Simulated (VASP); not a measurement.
Wanted: the native input for a VASP 6.6.1 run.

```yaml
Task: relaxation of cell and atoms
Functional: PBE
Potentials_or_basis: VASP PAW PBE potentials, release 64 (Na_pv, B)
Cutoff: 600 eV
k_mesh: 7 × 7 × 10
Occupations: methfessel-paxton, width 0.1 eV
Spin: no spin polarisation
Further_INCAR_settings: ALGO = Normal; EDIFF = 1e-06; IBRION = 2; EDIFFG = -0.02; NSW = 40; ISIF = 3
```

The structure of Na2B lies in POSCAR:

```
Na2B
1.0
    4.0781156900      0.0000000000      0.0000000000
    0.0000000000      4.0781156900      0.0000000000
    0.0000000000      0.0000000000      2.6864843200
Na B
2 1
Direct
    0.0000000000      0.5000000000      0.5000000000
    0.5000000000      0.0000000000      0.5000000000
    0.0000000000      0.0000000000      0.0000000000
```

The cell was built by a generator and needn't be a form met in nature.

One way to write it, as run:

INCAR

```
PREC = Accurate
ENCUT = 600
EDIFF = 1E-6
ISMEAR = 1
SIGMA = 0.1
LREAL = F
LASPH = T
NELM = 60
ALGO = Normal
ISIF = 3
LWAVE = F
LCHARG = F
GGA = PE
IBRION = 2
NSW = 40
EDIFFG = -0.02
```

KPOINTS

```
Automatic mesh
0
Gamma
  7 7 10
```

Potentials or basis: VASP PAW PBE potentials, release 64 (Na_pv, B).

The run is started by

```sh
$ cat potpaw_PBE.64/Na_pv/POTCAR potpaw_PBE.64/B/POTCAR > POTCAR
$ mpirun -np 1 vasp_std > vasp.out
```

Results of the run:

* Relaxed volume: 21.59 Å³/atom
* Relaxed cell: a = 4.866 Å, b = 4.866 Å, c = 2.735 Å, α = 90.00°, β = 90.00°, γ = 90.00°
* Space group after relaxing (to 0.05 Å): P4/mmm (No. 123)
* Energy gained by relaxing: 355.8 meV/atom
* Ionic steps: 11
* Pressure after relaxing: 0.0 GPa
* Band gap on the k mesh: none (metal or under the smearing width)

Caveat: the volume moved by over 15 % at a fixed basis, so the end points are rough.

Run time: 2.8 min on 1 thread of Intel(R) Xeon(R) Platinum 8375C CPU @ 2.90GHz (Ice Lake) (shared host), peak memory 0.19 GiB.
